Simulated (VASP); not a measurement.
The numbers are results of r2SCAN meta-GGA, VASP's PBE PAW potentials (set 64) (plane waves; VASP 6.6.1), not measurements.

VASP ran on this input.

KPOINTS:
```
Automatic
0
Gamma
 10 10 10
0 0 0
```

**POSCAR**
```
GdS
1
    0.0000000000     2.7858417239     2.7858417239
    2.7858417239     0.0000000000     2.7858417239
    2.7858417239     2.7858417239     0.0000000000
Gd S
1 1
Direct
  0.0000000000   0.0000000000   0.0000000000
  0.5000000000   0.5000000000   0.5000000000
```

**INCAR**
```
ALGO=Normal
EDIFF=1E-7
EDIFFG=-0.01
ENCUT=480
IBRION=2
ISIF=3
ISMEAR=1
LASPH=.True.
LCHARG=.False.
LMAXMIX=6
LMIXTAU=.True.
LREAL=.False.
LWAVE=.False.
METAGGA=R2SCAN
NELM=100
NSW=40
PREC=Accurate
PSTRESS=150
SIGMA=0.1
SYSTEM=GdS
```

POTCAR, in this order: Gd_3 S (PBE.64 set). Program: vasp_std.

The 4f electrons are frozen in the core of the lanthanide potential, so 4f levels, which can set the real gap, and their magnetism are missing. Energy and stress use the plane-wave basis of the starting cell.

Q: Predict the energy per atom (σ→0), volume per atom, band gap (on the k-mesh).

A: 
```json
{
  "energy per atom (σ→0)": "-21.511 eV/atom",
  "band gap (on the k-mesh)": "none (metal, semimetal or under 0.01 eV)",
  "volume_per_atom": "19.27 Å³/atom"
}
```

OSZICAR:
```
...
DAV:   3    -0.430229109639E+02    0.15178E-04   -0.35857E-05  1146   0.566E-02    0.248E-02
DAV:   4    -0.430229110368E+02   -0.72912E-07   -0.13938E-06  1280   0.121E-02    0.184E-02
DAV:   5    -0.430229127959E+02   -0.17591E-05   -0.12443E-06  1265   0.121E-02    0.372E-03
DAV:   6    -0.430229116010E+02    0.11950E-05   -0.12923E-06  1199   0.129E-02    0.134E-03
DAV:   7    -0.430229121632E+02   -0.56226E-06   -0.18671E-07  1059   0.457E-03    0.790E-04
DAV:   8    -0.430229119929E+02    0.17030E-06   -0.60663E-09   586   0.896E-04    0.344E-04
DAV:   9    -0.430229119330E+02    0.59894E-07   -0.62516E-09   574   0.822E-04
   7 F= -.39414534E+02 E0= -.39414247E+02  d E =-.288567E-04
```

The structure comes from a computed database's GdS entry (Fm-3m); how it stands against other phases isn't given here. This run relaxes it under an external pressure of 15 GPa. F and E0 in the last line of OSZICAR include the pressure-volume term (they are enthalpies); the energy per atom leaves it out. Symmetry was kept, so distortions that lower it aren't found. The electron count is odd and the run is not spin-polarised, which forces a metal.
